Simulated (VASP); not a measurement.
A 71-atom supercell of GaN (wurtzite) holds N vacancy in charge state -1. Its atoms are relaxed with PBE for each of two spin states: 0 μB (without spin polarisation) and a total moment held at 2 μB. The energies compared are single-point HSE06 values at these PBE geometries, where HSE06 forces of up to 0.5 eV/Å remain. Method for the energies: HSE06 screened hybrid, VASP's PBE PAW potentials (set 64) (plane waves; VASP). Run with PREC = Normal, LREAL = Auto, ISYM = 0, NELECT = 284.0, EDIFF = 1E-5, 400 eV cut-off, 1×1×1 Γ-centred mesh, Gaussian smearing of 0.050 eV, potentials Ga N.

The cell is charged, with a uniform compensating background. The supercell is sampled at Γ alone, which is coarse: total energies, pressure and levels can be off, energies of defects by several tenths of an eV.

### Question
Which spin state lies lower, and by how much?

### Answer
The state with 0 μB lies lower, by 0.35 eV.

The cell is a supercell with a defect, built from GaN (wurtzite). The cell's shape comes from a PBE relaxation.
